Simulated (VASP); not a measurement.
These are vdW-DF-cx, VASP's PBE PAW potentials (set 64) (plane waves; VASP) values and carry that method's errors.

VASP input:

**INCAR**
```
SYSTEM = BaTiO3
PREC = Accurate
ENCUT = 520
EDIFF = 1E-6
NELM = 100
ALGO = Normal
LREAL = .FALSE.
LASPH = .TRUE.
ISMEAR = 0
SIGMA = 0.05
GGA = CX
LUSE_VDW = .TRUE.
AGGAC = 0.0
LMAXMIX = 4
LWAVE = .FALSE.
LCHARG = .FALSE.
IBRION = 2
ISIF = 3
NSW = 60
EDIFFG = -0.02
```

**POSCAR**
```
BaTiO3
1
    3.9837729775    -0.0000000000     0.0000000000
    0.0000000000     3.9837729775    -0.0000000000
    0.0000000000    -0.0000000000     3.9837729775
Ba Ti O
1 1 3
Direct
  0.0000000000   0.0000000000   0.0000000000
  0.5000000000   0.5000000000   0.5000000000
  0.5000000000   0.0000000000   0.5000000000
  0.0000000000   0.5000000000   0.5000000000
  0.5000000000   0.5000000000   0.0000000000
```

**KPOINTS**
```
Automatic mesh
0
Gamma
5 5 5
0 0 0
```

POTCAR, in this order: Ba_sv Ti_sv O (PBE.64 set). Program: vasp_std.

The resulting files:

File OUTCAR:
```
 ion  position               nearest neighbor table
   1  0.000  0.000  0.000-   3 2.82   4 2.82   5 2.82   3 2.82   4 2.82   4 2.82   5 2.82   4 2.82
                             3 2.82   5 2.82   3 2.82   5 2.82   2 3.45   2 3.45   2 3.45   2 3.45
   2  0.500  0.500  0.500-   3 1.99   4 1.99   5 1.99   5 1.99   3 1.99   4 1.99   1 3.45   1 3.45
                             1 3.45   1 3.45   1 3.45   1 3.45   1 3.45   1 3.45
   3  0.500  0.000  0.500-   2 1.99   2 1.99   1 2.82   1 2.82   1 2.82   1 2.82
   4  0.000  0.500  0.500-   2 1.99   2 1.99   1 2.82   1 2.82   1 2.82   1 2.82
   5  0.500  0.500  0.000-   2 1.99   2 1.99   1 2.82   1 2.82   1 2.82   1 2.82
  LATTYP: Found a simple cubic cell.
 ALAT       =     3.9837729775
 Subroutine PRICEL returns:
 Original cell was already a primitive cell.
 Subroutine GETGRP returns: Found 48 space group operations
The static configuration has the point symmetry O_h .
The dynamic configuration has the point symmetry O_h .
 Subroutine INISYM returns: Found 48 space group operations
 Subroutine IBZKPT returns following result:
 Found     10 irreducible k-points:

 Following reciprocal coordinates:
            Coordinates               Weight
  0.000000  0.000000  0.000000      1.000000
  0.200000  0.000000  0.000000      6.000000
  0.400000  0.000000  0.000000      6.000000
  0.200000  0.200000  0.000000     12.000000
...
```

File OSZICAR:
```
       N       E                     dE             d eps       ncg     rms          rms(c)
DAV:   1     0.470800023701E+03    0.47080E+03   -0.21535E+04   480   0.182E+03
DAV:   2     0.403402918927E+01   -0.46677E+03   -0.45893E+03   584   0.498E+02
DAV:   3    -0.394707436792E+02   -0.43505E+02   -0.43447E+02   696   0.147E+02
DAV:   4    -0.416865074239E+02   -0.22158E+01   -0.22147E+01   696   0.287E+01
DAV:   5    -0.417603580407E+02   -0.73851E-01   -0.73849E-01   680   0.394E+00    0.236E+01
DAV:   6    -0.313089679224E+02    0.10451E+02   -0.70459E+01   760   0.767E+01    0.101E+01
DAV:   7    -0.313214664001E+02   -0.12498E-01   -0.10498E+01   656   0.236E+01    0.654E+00
DAV:   8    -0.311774297620E+02    0.14404E+00   -0.12598E+00   640   0.111E+01    0.239E+00
DAV:   9    -0.311852521116E+02   -0.78223E-02   -0.19945E-01   568   0.338E+00    0.946E-01
DAV:  10    -0.311826384207E+02    0.26137E-02   -0.81137E-02   624   0.224E+00    0.693E-01
DAV:  11    -0.311775082379E+02    0.51302E-02   -0.39432E-02   664   0.153E+00    0.132E-01
DAV:  12    -0.311772540468E+02    0.25419E-03   -0.33552E-03   584   0.550E-01    0.645E-02
DAV:  13    -0.311773190819E+02   -0.65035E-04   -0.27326E-04   712   0.151E-01    0.630E-02
DAV:  14    -0.311772618486E+02    0.57233E-04   -0.24538E-04   624   0.108E-01    0.864E-03
DAV:  15    -0.311772637211E+02   -0.18725E-05   -0.93151E-06   600   0.243E-02    0.127E-02
DAV:  16    -0.311772621232E+02    0.15978E-05   -0.50277E-06   536   0.206E-02    0.353E-03
DAV:  17    -0.311772620248E+02    0.98446E-07   -0.39120E-07   264   0.472E-03
   1 F= -.31177262E+02 E0= -.31177262E+02  d E =-.311773E+02
       N       E                     dE             d eps       ncg     rms          rms(c)
DAV:   1    -0.312407834304E+02   -0.63521E-01   -0.18825E+00   560   0.140E+01    0.211E+00
DAV:   2    -0.311845548553E+02    0.56229E-01   -0.21276E-01   560   0.435E+00    0.733E-01
DAV:   3    -0.311767496842E+02    0.78052E-02   -0.61804E-02   544   0.150E+00    0.249E-01
DAV:   4    -0.311761826209E+02    0.56706E-03   -0.11324E-02   728   0.685E-01    0.144E-01
DAV:   5    -0.311765019999E+02   -0.31938E-03   -0.11476E-03   680   0.262E-01    0.903E-02
DAV:   6    -0.311768302928E+02   -0.32829E-03   -0.84771E-04   704   0.146E-01    0.677E-02
DAV:   7    -0.311769385737E+02   -0.10828E-03   -0.21588E-04   640   0.918E-02    0.134E-02
DAV:   8    -0.311769411269E+02   -0.25532E-05   -0.19707E-05   592   0.248E-02    0.106E-02
DAV:   9    -0.311769410421E+02    0.84830E-07   -0.43672E-06   528   0.163E-02
   2 F= -.31176941E+02 E0= -.31176941E+02  d E =0.320983E-03
       N       E                     dE             d eps       ncg     rms          rms(c)
DAV:   1    -0.311966110780E+02   -0.19670E-01   -0.51151E-01   560   0.723E+00    0.110E+00
DAV:   2    -0.311812535500E+02    0.15358E-01   -0.56279E-02   560   0.222E+00    0.381E-01
DAV:   3    -0.311790619280E+02    0.21916E-02   -0.15491E-02   552   0.774E-01    0.103E-01
DAV:   4    -0.311790351661E+02    0.26762E-04   -0.26501E-03   656   0.299E-01    0.774E-02
DAV:   5    -0.311791186952E+02   -0.83529E-04   -0.35610E-04   688   0.149E-01    0.477E-02
DAV:   6    -0.311792142833E+02   -0.95588E-04   -0.19830E-04   688   0.742E-02    0.327E-02
DAV:   7    -0.311792486180E+02   -0.34335E-04   -0.63920E-05   688   0.490E-02    0.719E-03
DAV:   8    -0.311792499495E+02   -0.13315E-05   -0.46756E-06   520   0.138E-02    0.346E-03
DAV:   9    -0.311792504805E+02   -0.53104E-06   -0.66725E-07   288   0.601E-03
   3 F= -.31179250E+02 E0= -.31179250E+02  d E =-.198846E-02
```

### OUTCAR
```
------------------------ aborting loop because EDIFF is reached ----------------------------------------
  FORCE on cell =-STRESS in cart. coord.  units (eV):
  Direction    XX          YY          ZZ          XY          YZ          ZX
  --------------------------------------------------------------------------------------
  Total        0.0011755      0.0011755      0.0011755     -0.0000000      0.0000000     -0.0000000
  in kB        0.0295678      0.0295678      0.0295678     -0.0000000      0.0000000     -0.0000000
  external PRESSURE =       0.0295678 kB  Pullay stress =       0.0000000 kB
  volume of cell :       63.70
      direct lattice vectors                 reciprocal lattice vectors
     3.993710398  0.000000000 -0.000000000     0.250393719 -0.000000000 -0.000000000
     0.000000000  3.993710398 -0.000000000    -0.000000000  0.250393719 -0.000000000
     0.000000000  0.000000000  3.993710398     0.000000000  0.000000000  0.250393719
 POSITION                                       TOTAL-FORCE (eV/Angst)
 -----------------------------------------------------------------------------------
      0.00000      0.00000      0.00000        -0.000000     -0.000000      0.000000
      1.99686      1.99686      1.99686         0.000000      0.000000      0.000000
      1.99686      0.00000      1.99686         0.000000      0.000000      0.000000
      0.00000      1.99686      1.99686         0.000000      0.000000      0.000000
      1.99686      1.99686     -0.00000        -0.000000     -0.000000      0.000000
 -----------------------------------------------------------------------------------
    total drift:                                0.000000      0.000000     -0.000000
  FREE ENERGIE OF THE ION-ELECTRON SYSTEM (eV)
  ---------------------------------------------------
  free  energy   TOTEN  =       -31.1792504805 eV

  energy  without entropy=      -31.1792504805  energy(sigma->0) =      -31.17925048

 reached required accuracy - stopping structural energy minimisation
```
(Selected blocks of OUTCAR.)

CONTCAR:
```
BaTiO3
   1.00000000000000
     3.9937103978396920    0.0000000000000000   -0.0000000000000000
     0.0000000000000000    3.9937103978396920   -0.0000000000000000
     0.0000000000000000    0.0000000000000000    3.9937103978396920
  Ba              Ti              O
     1     1     3
Direct
     0.0000000000000000    0.0000000000000000    0.0000000000000000
     0.5000000000000000    0.5000000000000000    0.5000000000000000
     0.5000000000000000    0.0000000000000000    0.5000000000000000
     0.0000000000000000    0.5000000000000000    0.5000000000000000
     0.5000000000000000    0.5000000000000000    0.0000000000000000
```

File OUTCAR:
```
 val. band max:        3.6422229936   @ k =   0.4000   0.4000   0.4000

 cond. band min:       5.4976217850   @ k =   0.0000   0.0000   0.0000


 Fermi energy:         4.0514887266

 k-point     1 :       0.0000    0.0000    0.0000
  band No.  band energies     occupation
      1     -52.6256      2.00000
      2     -28.9744      2.00000
      3     -28.9744      2.00000
      4     -28.9744      2.00000
      5     -20.9904      2.00000
      6     -13.0546      2.00000
      7     -12.3737      2.00000
      8     -12.3737      2.00000
      9      -6.1600      2.00000
     10      -6.1600      2.00000
     11      -6.1600      2.00000
     12       1.4618      2.00000
     13       1.4618      2.00000
     14       1.4618      2.00000
     15       2.6490      2.00000
     16       2.6490      2.00000
     17       2.6490      2.00000
     18       3.6249      2.00000
     19       3.6249      2.00000
     20       3.6249      2.00000
     21       5.4976      0.00000
     22       5.4976      0.00000
     23       5.4976      0.00000
     24       7.7107      0.00000

 k-point     2 :       0.2000    0.0000    0.0000
  band No.  band energies     occupation
      1     -52.6253      2.00000
      2     -28.9933      2.00000
      3     -28.9736      2.00000
      4     -28.9736      2.00000
      5     -20.9481      2.00000
      6     -13.0971      2.00000
      7     -12.3601      2.00000
      8     -12.3228      2.00000
      9      -6.1012      2.00000
     10      -6.1012      2.00000
     11      -6.0041      2.00000
     12       0.8520      2.00000
     13       1.3384      2.00000
     14       1.3384      2.00000
     15       2.2695      2.00000
     16       2.2695      2.00000
     17       2.3190      2.00000
     18       2.7952      2.00000
     19       3.3782      2.00000
     20       3.3782      2.00000
     21       5.5515      0.00000
     22       6.2073      0.00000
     23       6.2073      0.00000
     24       7.7142      0.00000
...
```

Unless said otherwise, spin-orbit coupling is left out, though it shifts the bands of the heavy elements here.

The compound is BaTiO3 in the cubic perovskite structure, the ideal cubic form; the compound distorts at low or room temperature. This run relaxes it. Symmetry was kept, so distortions that lower it aren't found. The band edges printed are the extremes on the 5×5×5 mesh, which leaves out the zone corner R (0.5, 0.5, 0.5), where the valence band peaks, so the gap between them is too wide.
